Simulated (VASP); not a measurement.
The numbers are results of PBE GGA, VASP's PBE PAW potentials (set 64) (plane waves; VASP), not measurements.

The input files of a VASP run:

**KPOINTS**
```
Automatic mesh
0
Gamma
9 9 9
0 0 0
```

**POSCAR**
```
NbC
3.1877010
  0.0000000000   0.7071067832   0.7071067832
  0.7071067832   0.0000000000   0.7071067832
  0.7071067832   0.7071067832   0.0000000000
Nb C
1 1
Direct
 -0.0108720000  -0.0011120000   0.0101340000
  0.5108720000   0.5011120000   0.4898660000
```

### INCAR
```
SYSTEM = NbC
PREC = Accurate; ENCUT = 400; LREAL = .FALSE.
LASPH = .TRUE.
EDIFF = 1E-6; NELM = 100; ALGO = Normal
LMAXMIX = 4
ISMEAR = -1; SIGMA = 0.136
GGA = PE
ISIF = 2
LWAVE = .FALSE.; LCHARG = .FALSE.
```

POTCAR, in this order: Nb_sv C (PBE.64 set). Program: vasp_std.

The resulting files:

OSZICAR:
```
       N       E                     dE             d eps       ncg     rms          rms(c)
DAV:   1     0.115299224519E+03    0.11530E+03   -0.80045E+03  8808   0.116E+03
DAV:   2    -0.176406779764E+02   -0.13294E+03   -0.12725E+03 10424   0.416E+02
DAV:   3    -0.239300832319E+02   -0.62894E+01   -0.61014E+01 12552   0.749E+01
DAV:   4    -0.243031890783E+02   -0.37311E+00   -0.37011E+00 13200   0.184E+01
DAV:   5    -0.243198842389E+02   -0.16695E-01   -0.16673E-01 13744   0.299E+00    0.129E+01
DAV:   6    -0.206886983117E+02    0.36312E+01   -0.19477E+01 12800   0.370E+01    0.400E+00
DAV:   7    -0.205494881297E+02    0.13921E+00   -0.87930E-01 11776   0.914E+00    0.229E+00
DAV:   8    -0.205452309406E+02    0.42572E-02   -0.12076E-01 11776   0.357E+00    0.545E-01
DAV:   9    -0.205436692025E+02    0.15617E-02   -0.15253E-02 12440   0.989E-01    0.292E-01
DAV:  10    -0.205439223420E+02   -0.25314E-03   -0.10692E-03 11952   0.443E-01    0.694E-02
DAV:  11    -0.205438784458E+02    0.43896E-04   -0.26535E-04 10928   0.114E-01    0.231E-02
DAV:  12    -0.205438775435E+02    0.90227E-06   -0.16551E-05 12052   0.529E-02    0.516E-03
DAV:  13    -0.205438771876E+02    0.35594E-06   -0.40882E-07  6924   0.592E-03
   1 F= -.20543877E+02 E0= -.20517766E+02  d E =-.522214E-01
```

**OUTCAR**
```
------------------------ aborting loop because EDIFF is reached ----------------------------------------
  FORCE on cell =-STRESS in cart. coord.  units (eV):
  Direction    XX          YY          ZZ          XY          YZ          ZX
  --------------------------------------------------------------------------------------
  Total       -0.7610106     -0.8336375     -0.7042659      0.0005014     -0.0005887      0.0060802
  in kB      -53.2333186    -58.3136291    -49.2639818      0.0350715     -0.0411785      0.4253128
  external PRESSURE =     -53.6036432 kB  Pullay stress =       0.0000000 kB
  volume of cell :       22.90
      direct lattice vectors                 reciprocal lattice vectors
     0.000000000  2.254045000  2.254045000    -0.221823433  0.221823433  0.221823433
     2.254045000  0.000000000  2.254045000     0.221823433 -0.221823433  0.221823433
     2.254045000  2.254045000  0.000000000     0.221823433  0.221823433 -0.221823433
  FREE ENERGIE OF THE ION-ELECTRON SYSTEM (eV)
  ---------------------------------------------------
  free  energy   TOTEN  =       -20.5438771876 eV

  energy  without entropy=      -20.4916558069  energy(sigma->0) =      -20.51776650
```
(Selected blocks of OUTCAR.)

At this cut-off the stress carries a Pulay error, which pulls relaxed volumes low.

The structure comes from a computed database's NbC entry; how it stands against other phases isn't given here. The cell was not relaxed at this level, atoms are displaced from their ideal sites. The electron count is odd and the run is not spin-polarised, which forces a metal. VASP warned that the highest band is occupied, so more bands are needed.
